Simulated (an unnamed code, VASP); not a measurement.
**Se (zigzag Se chain): VASP beside the unnamed code**

Aim: how closely do two programs agree when they are given the same cell, functional and k mesh? The structure shown is the start of the unnamed-code relaxation below; VASP solves that cell, so the two are compared at the walk's first step.

Calculated with the unnamed code; plane waves, with VASP 6.6.1 beside it; PBE, LDA and RPBE.

### 1. The structure

The cell holds 2 atoms: 2 Se. Cell: a = 9.000 Å, b = 7.500 Å, c = 4.026 Å, α = 90.0°, β = 90.0°, γ = 90.0°. Vacuum lies along a and b. The structure's axis is c.

Structure file:

```cif
data_structure
_symmetry_space_group_name_H-M 'P 1'
_symmetry_Int_Tables_number 1
_cell_length_a 9.0000
_cell_length_b 7.5000
_cell_length_c 4.0262
_cell_angle_alpha 90.000
_cell_angle_beta 90.000
_cell_angle_gamma 90.000
_cell_volume 271.77
loop_
_atom_site_label
_atom_site_type_symbol
_atom_site_fract_x
_atom_site_fract_y
_atom_site_fract_z
_atom_site_occupancy
Se1 Se 0.44053 0.50000 0.00000 1
Se2 Se 0.55947 0.50000 0.50000 1
```

### 2. The unnamed code: relaxation, PBE

The unnamed code runs on its default PAW (the set named soft_2) files.

The two programs are compared at the cell with which this relaxation starts, whose forces are those of its first step.

The input, input.yaml:

```yaml
crystal:
  lattice:
    - [9.0, 0.0, 0.0]
    - [0.0, 7.5, 0.0]
    - [0.0, 0.0, 4.0262410234]
  atoms:
    - { symbol: Se, position: [0.440533602, 0.5, 0.0] }
    - { symbol: Se, position: [0.559466398, 0.5, 0.5] }
kpoints:
  mp_grid: { grid: [1, 1, 20] }
scf:
  occupations: { method: fermi_dirac, width: 0.05 }
hamiltonian:
  xc: pbe
relax:
  cell: { fix: [a, b, alpha, beta, gamma] }
  max_steps: 60
```

Launch:

```
dft run input.yaml --threads 4 --pin off --max-ram 8192MiB --backend cpu --events-out ev --progress --plain --runs-dir out
```

Numbers of over 12 decimals in the logs are rounded to 6 here.

Output:

```text
Engine: dft, aarch64-unknown-linux-gnu
Pseudopotentials: kind: paw
Pseudopotential: Se, paw, valence charge 16, recommended cutoff 420 eV (normal), Se.paw
Functional definition: PBE
  parameter kappa = 0.804
  parameter beta = 0.066725
  exchange = pbe_x(kappa = kappa, mu = beta*pi^2/3)
  correlation = pbe_c(beta = beta)
Crystal: 2 atoms, lattice volume = 271.771 Å³
Basis set: ecut = 420 eV, 5335 PW (Γ), exchange–correlation on 128×108×54 points (8 copies of the dense FFT grid, shifted against one another)
Bands: 20, of which v1, the nominal top of the filled ones, is band 16 counted from 1 (15 counted from 0)
Symmetry: 8 space group operations
Space group: Pmma (ITA 51), of the structure as read, at distance tolerance 6.5e-5 Å
k-points: 11 of 20
Non-local potential: Se, projectors of the file, l = 0: 2, l = 1: 2, l = 2: 3, l = 3: 1
PAW form: soft (Blöchl's): semilocal exchange-correlation on the pseudo side does not see the compensation charge
PAW one-centre angular grid: Se, 590 points (default); XC on 64 Gauss nodes
Initial density: superposition of atomic densities (neutral atoms: chi_scale 0, normalization atom), corrected by the library's trained network
Initial wavefunctions: pseudopotential atomic-orbital guess
Functional: x = pbe(κ = 0.804, μ = 0.219515), c = pbe(β = 0.066725)
SCF iter   1: F=—  HF=-10937.441754 eV  |F-HF|=—  |Δ(HF+E_count)|=         —  Δρ=1.05e-3  dr2=3.27e-3  ethr=1.77e-3  ⟨swp⟩=7.0  Hψ=1105  notcnv=0
preconditioner: auto → Resta (q_TF=auto, 1.910 Å⁻¹)  ε∞=1.7  [insulator: Δε(μ)=0.306 eV  Ē_g=8.723 eV  σ=0.050 eV  W_gap=0.91  n_scr=38 (ndim 8)  ℏωp=7.2 eV  f_vac=0.735  D(μ)=0.35/eV (n_scr^D=0)  ε∞_Penn≈1.7  vacuum switching on, ρ_ref=5.5e-3 e/Å³]
SCF iter   2: F=—  HF=-10937.444475 eV  |F-HF|=—  |Δ(HF+E_count)|=   2.72e-3  Δρ=5.21e-4  dr2=8.12e-4  ethr=1.02e-5  ⟨swp⟩=2.0  Hψ=396  notcnv=0
SCF iter   3: F=—  HF=-10937.446190 eV  |F-HF|=—  |Δ(HF+E_count)|=   1.71e-3  Δρ=8.04e-5  dr2=1.95e-5  ethr=2.54e-6  ⟨swp⟩=2.6  Hψ=333  notcnv=0
SCF iter   4: F=—  HF=-10937.446174 eV  |F-HF|=—  |Δ(HF+E_count)|=   1.58e-5  Δρ=2.53e-5  dr2=1.72e-6  ethr=6.09e-8  ⟨swp⟩=2.0  Hψ=428  notcnv=0
iter 5 did not close the SCF: its close was put off for the readings that it lacked (scf_convergence_deferred on its scf_iter line)
SCF iter   5: F=-10937.446166 eV  HF=-10937.446166 eV  |F-HF|=3.49e-8  |Δ(HF+E_count)|=   8.11e-6  Δρ=7.31e-6  dr2=8.19e-8  ethr=5.38e-9  ⟨swp⟩=2.0  Hψ=302  notcnv=0
SCF iter   6: F=-10937.446166 eV  HF=-10937.446166 eV  |F-HF|=8.57e-9  |Δ(HF+E_count)|=   6.11e-8  Δρ=1.24e-6  dr2=3.56e-9  ethr=2.56e-10  ⟨swp⟩=2.5  Hψ=842  notcnv=0
SCF 1 converged in 6 iterations: F = -10937.446166 eV  dr2 = 3.56e-9
  greatest PAW one-centre occupation: 1.000 electrons in one spin orbital (limit 2), on the Se atom at site 1 (counted from 0), in its partial waves of l = 2
relax step   1: F+E_penalty+E_count = -10937.44616598 eV  Δ(F+E_penalty+E_count) = +0.000e0 eV  max|allowed force component| = 1.729e0 eV/Å  Δτ_max = 0.0000 Å  P = +1.302 GPa  Ω = 271.771 Å³  fix = [a, b, alpha, beta, gamma]  reactions: a +1.085, b +0.072 GPa  (6 SCF iters, dr2 threshold 1.00e-7 eV, accepted)
[...]
relax step   8: F+E_penalty+E_count = -10937.59826071 eV  Δ(F+E_penalty+E_count) = -7.391e-4 eV  max|allowed force component| = 9.959e-3 eV/Å  Δτ_max = 0.0063 Å  P = +0.026 GPa  Ω = 279.345 Å³  energy of the carried Pulay correction = -9.140e-5 eV  fix = [a, b, alpha, beta, gamma]  reactions: a -0.007, b +0.079 GPa  (6 SCF iters, accepted)
[...]
relax step   9: F+E_penalty+E_count = -10937.59834000 eV  Δ(F+E_penalty+E_count) = -7.929e-5 eV  max|allowed force component| = 1.006e-2 eV/Å  Δτ_max = 0.0000 Å  P = +0.025 GPa  Ω = 279.345 Å³  fix = [a, b, alpha, beta, gamma]  reactions: a -0.008, b +0.079 GPa  stress off target by 4.37e-3 GPa on what of the cell is left free  SCF on the basis re-selected at this cell (its energy is not comparable with the rows above)  (6 SCF iters)
[...]
relax step  10: F+E_penalty+E_count = -10937.59834421 eV  Δ(F+E_penalty+E_count) = -4.210e-6 eV  max|allowed force component| = 5.107e-3 eV/Å  Δτ_max = 0.0008 Å  P = +0.033 GPa  Ω = 279.345 Å³  fix = [a, b, alpha, beta, gamma]  reactions: a +0.002, b +0.079 GPa  (4 SCF iters, dr2 threshold 6.33e-9 eV, accepted)
[...]
relax step  11: F+E_penalty+E_count = -10937.59834421 eV  Δ(F+E_penalty+E_count) = -1.510e-10 eV  max|allowed force component| = 5.107e-3 eV/Å  Δτ_max = 0.0000 Å  P = +0.033 GPa  Ω = 279.345 Å³  fix = [a, b, alpha, beta, gamma]  reactions: a +0.002, b +0.079 GPa  stress off target by 1.80e-2 GPa on what of the cell is left free  SCF on the basis re-selected at this cell (its energy is not comparable with the rows above)  (3 SCF iters)
basis re-selected at this cell: Δ(F+E_penalty+E_count) = -1.510e-10 eV, ΔP = +0.000 GPa vs the last step (what re-selecting the basis moved, of the pressure what is left beyond the Pulay correction that the steps carried, after the strain that the cell walked since its last selection, with what the two solves' SCF thresholds leave and, on support functions, any second-order correction that the steps lacked; it is no  [...]
SCF converged after 3 iterations
Free energy (F): -10937.598344 eV
Harris-Foulkes:  -10937.598344 eV  (|F-HF|=2.91e-11)
Internal energy: -10937.590886 eV  (E = F + TS)
E sigma→0 (E₀):  -10937.594615 eV
Entropy (-TS):   -0.007458 eV (-3.729 meV/atom)
Fermi energy:    -2.825367 eV
--- Per-component energies (eV) ---
  E_band       = -1123.075707
  E_kinetic    = 233.071376
  E_local      = -10324.573425  (includes V_loc(G=0)·N_el)
  E_nonlocal   = -1188.875688
  E_hartree    = 4957.571303
  E_xc         = -205.921442
  E_vxc        = -192.804896  (∫ρ·V_xc dr)
  E_paw        = -3824.036520  (= ΣΔE_a)
  E_vpaw       = 434.965444  (= ΣTr[D̂ρ^β])
  E_aug_tail   = -0.001201  (compensation charges beyond the density's cutoff)
  E_ewald      = -584.825289
  E_smearing   = -0.007458  (= −TS)
  E_closure    = 0.000000  (closes the sum)
  Σ components = -10937.598344   (vs F -10937.598344, Δ=0.00e0)
--- Forces (eV/Å), atoms counted from 1 ---
  atom   1  Se    -0.00510658     0.00000000     0.00000000
  atom   2  Se     0.00510658     0.00000000     0.00000000
  max |Σ_I F_I| component: 0.00e0 eV/Å
--- Stress (GPa, compression-positive) ---
        0.002449       0.000000       0.000000
        0.000000       0.078749       0.000000
        0.000000       0.000000       0.018002
  P = ⅓ Tr σ = 0.0331 GPa (0.331 kbar)
--- Relaxed structure (9 steps of the walk, 7 accepted, 2 SCFs on fresh bases) ---
  F+E_penalty+E_count = -10937.59834421 eV   max|allowed force component| = 5.107e-3 eV/Å   (the final SCF, on the basis selected at the relaxed cell)
  cell:  # Å, volume = 279.3451 Å³
    - [9.0, 0.0, 0.0]
    - [0.0, 7.5, 0.0]
    - [0.0, 0.0, 4.138446]
  atoms:
    - { symbol: Se, position: [0.434328, 0.5, 0.0] }
    - { symbol: Se, position: [0.565672, 0.5, 0.5] }
```

It took 9.2 s on 4 threads of Arm Neoverse V1, shared host.

### 3. VASP: single point, PBE, start cell

The same cell, functional, mesh and smearing now go to VASP, with its own data sets.

Lines of VASP's logs that name or quote its potential files are left out.

The input, INCAR:

```
SYSTEM = Se
PREC = Accurate
ENCUT = 400
EDIFF = 1E-06
NELM = 120
ISMEAR = -1
SIGMA = 0.05
LREAL = .FALSE.
ALGO = Normal
GGA = PE
NBANDS = 12
LORBIT = 11
LWAVE = .FALSE.
LCHARG = .FALSE.
ISIF = 2
LASPH = .TRUE.
GGA_COMPAT = .FALSE.
EFERMI = MIDGAP
KPAR = 2
```

The input, POSCAR:

```
Se
1.0
    9.0000000000      0.0000000000      0.0000000000
    0.0000000000      7.5000000000      0.0000000000
    0.0000000000      0.0000000000      4.0262410000
Se
2
Direct
    0.4405335556      0.5000000000      0.0000000000
    0.5594664444      0.5000000000      0.5000001242
```

The input, KPOINTS:

```
Automatic mesh
0
Gamma
1 1 20
0 0 0
```

Potentials, in the order of the species: Se (PBE family, release 64).

Launch:

```
mpirun -np 2 vasp_std
```

Output:

```text
[banner, memory and clock lines left out]
running    2 mpi-ranks, on    1 nodes
 distrk:  each k-point on    1 cores,    2 groups
 distr:  one band on    1 cores,    1 groups

 POSCAR found type information on POSCAR Se
 POSCAR found :  1 types and       2 ions
 LDA part: xc-table for (Slater+PW92), standard interpolation
 POSCAR, INCAR and KPOINTS ok, starting setup
 FFT: planning ... GRIDC
 FFT: planning ... GRID_SOFT
 FFT: planning ... GRID
 WAVECAR not read
 entering main loop
       N       E                     dE             d eps       ncg     rms          rms(c)
DAV:   1     0.771095538915E+02    0.77110E+02   -0.31309E+03   264   0.538E+02
DAV:   2     0.489197651018E+01   -0.72218E+02   -0.67714E+02   380   0.108E+02
DAV:   3    -0.615281485188E+01   -0.11045E+02   -0.11006E+02   380   0.527E+01
DAV:   4    -0.632497822786E+01   -0.17216E+00   -0.17194E+00   320   0.751E+00
DAV:   5    -0.632665623127E+01   -0.16780E-02   -0.16779E-02   388   0.682E-01    0.632E+00
DAV:   6    -0.630425104008E+01    0.22405E-01   -0.12376E-02   324   0.636E-01    0.384E+00
DAV:   7    -0.629310283802E+01    0.11148E-01   -0.26629E-02   336   0.920E-01    0.121E-01
DAV:   8    -0.629312735122E+01   -0.24513E-04   -0.12221E-03   316   0.215E-01    0.479E-02
DAV:   9    -0.629322863528E+01   -0.10128E-03   -0.84976E-05   360   0.566E-02    0.187E-02
DAV:  10    -0.629333131648E+01   -0.10268E-03   -0.24395E-05   292   0.246E-02    0.794E-03
DAV:  11    -0.629342560708E+01   -0.94291E-04   -0.28767E-05   296   0.236E-02    0.613E-03
DAV:  12    -0.629346862311E+01   -0.43016E-04   -0.12100E-05   368   0.141E-02    0.402E-03
DAV:  13    -0.629348927329E+01   -0.20650E-04   -0.12571E-06   340   0.500E-03    0.647E-04
DAV:  14    -0.629349926381E+01   -0.99905E-05   -0.67859E-07   304   0.290E-03    0.766E-04
DAV:  15    -0.629350171205E+01   -0.24482E-05   -0.43589E-07   336   0.241E-03    0.252E-04
DAV:  16    -0.629350180718E+01   -0.95134E-07   -0.89060E-09   280   0.410E-04
   1 F= -.62935018E+01 E0= -.62916223E+01  d E =-.375907E-02
```

OUTCAR, selected parts (step 3):

```text
ion  position               nearest neighbor table
   1  0.441  0.500  0.000-   2 2.28   2 2.28
   2  0.559  0.500  0.500-   1 2.28   1 2.28

  LATTYP: Found a simple orthorhombic cell.
 ALAT       =     4.0262410000
 B/A-ratio  =     1.8627796995
 C/A-ratio  =     2.2353356394

 Subroutine GETGRP returns: Found  8 space group operations
 (whereof  4 operations were pure point group operations)

The static configuration has the point symmetry C_2v.
 The point group associated with its full space group is D_2h.

 Found     11 irreducible k-points:

   k-points           NKPTS =     11   k-points in BZ     NKDIM =     11   number of bands    NBANDS=     12

   dimension x,y,z NGX =    60 NGY =   50 NGZ =   28
   dimension x,y,z NGXF=   120 NGYF=  100 NGZF=   56

   ENCUT  =  400.0 eV  29.40 Ry    5.42 a.u.  14.68 12.23  6.57*2*pi/ulx,y,z

   NELECT =      12.0000    total number of electrons

 k-points in reciprocal lattice and weights: Automatic mesh
   0.00000000  0.00000000  0.00000000       0.050
   0.00000000  0.00000000  0.05000000       0.100
   0.00000000  0.00000000  0.10000000       0.100
   0.00000000  0.00000000  0.15000000       0.100
   0.00000000  0.00000000  0.20000000       0.100
   0.00000000  0.00000000  0.25000000       0.100
   0.00000000  0.00000000  0.30000000       0.100
   0.00000000  0.00000000  0.35000000       0.100
   0.00000000  0.00000000  0.40000000       0.100
   0.00000000  0.00000000  0.45000000       0.100
   0.00000000  0.00000000  0.50000000       0.050

 average (electrostatic) potential at core
       1 -62.3185       2 -62.3185

 E-fermi :  -3.4437

 k-point     1 :       0.0000    0.0000    0.0000
  band No.  band energies     occupation
    ...
      2     -13.1057      2.00000
      3      -9.5249      2.00000
      4      -7.2731      2.00000
      5      -5.5132      2.00000
      6      -4.5671      2.00000
      7      -2.6842      0.00000
      8       0.0704      0.00000
      9       0.3392      0.00000
     10       1.7076      0.00000
     11       2.3126      0.00000
    ...

 k-point     2 :       0.0000    0.0000    0.0500
  band No.  band energies     occupation
    ...
      2     -13.2017      2.00000
      3      -9.4871      2.00000
      4      -7.2532      2.00000
      5      -5.3974      2.00000
      6      -4.6103      2.00000
      7      -2.7240      0.00000
      8      -0.0339      0.00000
      9       0.4538      0.00000
     10       1.7483      0.00000
     11       2.3347      0.00000
    ...

 k-point     3 :       0.0000    0.0000    0.1000
  band No.  band energies     occupation
    ...
      2     -13.4674      2.00000
      3      -9.3840      2.00000
      4      -7.1934      2.00000
      5      -5.0627      2.00000
      6      -4.7380      2.00000
      7      -2.8420      0.00001
      8      -0.1799      0.00000
      9       0.6407      0.00000
     10       1.8630      0.00000
     11       2.4010      0.00000
    ...

  Total        1.8692629      0.1085396      4.7663739      0.0000000      0.0000000      0.0000000
  in kB       11.0198941      0.6398750     28.0992774      0.0000000      0.0000000      0.0000000
  external PRESSURE =      13.2530155 kB  Pullay stress =       0.0000000 kB

  energy-cutoff  :      400.00
  volume of cell :      271.77
      direct lattice vectors                 reciprocal lattice vectors
     9.000000000  0.000000000  0.000000000     0.111111111  0.000000000  0.000000000
     0.000000000  7.500000000  0.000000000     0.000000000  0.133333333  0.000000000
     0.000000000  0.000000000  4.026241000     0.000000000  0.000000000  0.248370627

 POSITION                                       TOTAL-FORCE (eV/Angst)
 -----------------------------------------------------------------------------------
      3.96480      3.75000      0.00000        -1.769384      0.000000      0.000000
      5.03520      3.75000      2.01312         1.769384      0.000000      0.000000
 -----------------------------------------------------------------------------------
    total drift:                                0.000098      0.000000     -0.000145

  FREE ENERGIE OF THE ION-ELECTRON SYSTEM (eV)
  ---------------------------------------------------
  free  energy   TOTEN  =        -6.2935018072 eV

  energy  without entropy=       -6.2897427406  energy(sigma->0) =       -6.29162227

 total charge
# of ion       s       p       d       tot
------------------------------------------
    1        1.509   2.227   0.073   3.809
    2        1.509   2.227   0.073   3.809
--------------------------------------------------
tot          3.017   4.453   0.147   7.618

[... 3 further parts left out ...]
```

The gap is read on the k-mesh alone, so it is an upper bound where the band edges lie off the mesh.

### 4. Differences

Known differences besides the potentials themselves: the data sets hold 32 valence electrons in the unnamed code (on its default PAW (the set named soft_2) files) and 12 in VASP; the cutoff is 420 eV in the unnamed code and 400 eV in VASP. Total energies have different zeros and are not compared.

Forces (eV/Å; atoms numbered as in POSCAR):

```tsv
atom	unnamed code x, y, z	VASP x, y, z
Se1	-1.729, 0.000, 0.000	-1.769, 0.000, 0.000
Se2	1.729, 0.000, 0.000	1.769, 0.000, 0.000
```

The forces differ by 23 meV/Å r.m.s., which is 2.3 % of the r.m.s. force of 1.022 eV/Å (both taken over all components).

### 5. The unnamed code: relaxation, LDA

The two programs are compared at the cell with which this relaxation starts, whose forces are those of its first step.

The structure compared here is the start of the unnamed-code relaxation; VASP solves that cell, so the two are compared at the walk's first step.

input.yaml, the sections that differ from step 2:

```yaml
crystal:
  lattice:
    - [9.0, 0.0, 0.0]
    - [0.0, 7.5, 0.0]
    - [0.0, 0.0, 4.0262410234]
  atoms:
    - { symbol: Se, position: [0.440533602, 0.5, 0.0], spin: 0.3 }
    - { symbol: Se, position: [0.559466398, 0.5, 0.5], spin: 0.3 }
magnetization:
  spin_polarized: true
hamiltonian:
  xc: lda
# kpoints, scf, relax: as in step 2
```

Launch:

```
dft run input.yaml --threads 4 --pin off --max-ram 8192MiB --backend cpu --events-out ev --progress --plain --runs-dir out
```

Output:

```text
[...]
Crystal: 2 atoms, lattice volume = 271.771 Å³
Basis set: ecut = 420 eV, 5335 PW (Γ)
Bands: 21, of which v1, the nominal top of the filled ones, is band 16 counted from 1 (15 counted from 0)
Symmetry: 8 space group operations
[...]
k-points: 11 of 20
[...]
Starting moments: Σ|m| = 0.6 μB on 2 of 2 sites
[...]
-0.000000       0.000000       0.024937
  P = ⅓ Tr σ = 0.0307 GPa (0.307 kbar)
--- Relaxed structure (7 steps of the walk, 6 accepted, 1 SCFs on fresh bases) ---
[...]
cell:  # Å, volume = 274.8810 Å³
    - [9.0, 0.0, 0.0]
    - [0.0, 7.5, 0.0]
    - [0.0, 0.0, 4.072312]
  atoms:
    - { symbol: Se, position: [0.435295, 0.500000, 0.0] }
    - { symbol: Se, position: [0.564705, 0.500000, 0.500000] }
[key lines of the parts left out:]
SCF converged after 7 iterations
Magnetization: -0.0000 μB (16.0000 up, 16.0000 down)
Free energy (F): -10765.417649 eV
Fermi energy:    -2.911225 eV
```

It took 15 s on 4 threads of Arm Neoverse V1, shared host.

### 6. VASP: single point, LDA, start cell

The same cell, functional (in two slightly different forms), mesh and smearing now go to VASP, with its own data sets.

The input, INCAR:

```
SYSTEM = Se
PREC = Accurate
ENCUT = 400
EDIFF = 1E-06
NELM = 200
ISMEAR = -1
SIGMA = 0.05
LREAL = .FALSE.
ALGO = Normal
GGA = CA
NBANDS = 13
ISPIN = 2
MAGMOM = -0 -0
LORBIT = 11
LWAVE = .FALSE.
LCHARG = .FALSE.
ISIF = 2
LASPH = .TRUE.
GGA_COMPAT = .FALSE.
KPAR = 2
```

POSCAR is that of step 3.

KPOINTS is that of step 3.

The projector-augmented-wave data sets are Se (LDA family, release 64).

Launch:

```
mpirun -np 2 vasp_std
```

Output:

```text
[banner, memory and clock lines left out]
running    2 mpi-ranks, on    1 nodes
[...]
LDA part: xc-table for (Slater(with rela. corr.)+CA(PZ))
 , standard interpolation
 POSCAR, INCAR and KPOINTS ok, starting setup
[...]
entering main loop
       N       E                     dE             d eps       ncg     rms          rms(c)
DAV:   1     0.763211660974E+02    0.76321E+02   -0.29907E+03   572   0.490E+02
DAV:   2     0.363849719358E+01   -0.72683E+02   -0.68549E+02   865   0.990E+01
DAV:   3    -0.695324086442E+01   -0.10592E+02   -0.10536E+02   765   0.487E+01
DAV:   4    -0.718802234047E+01   -0.23478E+00   -0.23471E+00   706   0.820E+00
[...]
DAV:  15    -0.713729645316E+01   -0.12473E-04   -0.69999E-07   750   0.294E-03    0.863E-04
DAV:  16    -0.713729982478E+01   -0.33716E-05   -0.27426E-07   722   0.171E-03    0.441E-04
DAV:  17    -0.713730029462E+01   -0.46984E-06   -0.56265E-08   728   0.838E-04
   1 F= -.71373003E+01 E0= -.71353619E+01  d E =-.387680E-02  mag=     0.0000
```

OUTCAR, selected parts (step 6):

```text
  Total        1.4359883      0.1037573      2.9248990      0.0000000      0.0000000      0.0000000
  in kB        8.4656038      0.6116820     17.2432022      0.0000000      0.0000000      0.0000000
  external PRESSURE =       8.7734960 kB  Pullay stress =       0.0000000 kB

 POSITION                                       TOTAL-FORCE (eV/Angst)
 -----------------------------------------------------------------------------------
      3.96480      3.75000      0.00000        -1.363686      0.000000      0.000000
      5.03520      3.75000      2.01312         1.363686      0.000000      0.000000
 -----------------------------------------------------------------------------------
    total drift:                                0.000105      0.000000     -0.000155

  FREE ENERGIE OF THE ION-ELECTRON SYSTEM (eV)
  ---------------------------------------------------
  free  energy   TOTEN  =        -7.1373002946 eV

  energy  without entropy=       -7.1334234903  energy(sigma->0) =       -7.13536189

 magnetization (x)
# of ion       s       p       d       tot
------------------------------------------
    1       -0.000  -0.000   0.000  -0.000
    2       -0.000  -0.000   0.000  -0.000
--------------------------------------------------
tot         -0.000  -0.000   0.000  -0.000

[... 1 part as in an earlier step ...]

[... 2 further parts left out ...]
[key lines of the parts left out:]
E-fermi :  -3.5919
```

(Part 1 of 2 ends here.)

[Lines on the potential files, build, host, timing and source positions are cut from VASP's logs without a mark.]

[Logs are printed without paths, hosts, clocks, repeated set-up lines and the standing remarks that a program may print on its own settings, such as how far it seeks lower states.]

[Hosts, paths, dates, database ids (printed as entryN), source tags and the programs' standing remarks are cut or masked in the printed files.]

[VASP runs that did not converge can be left out without a line of their own.]
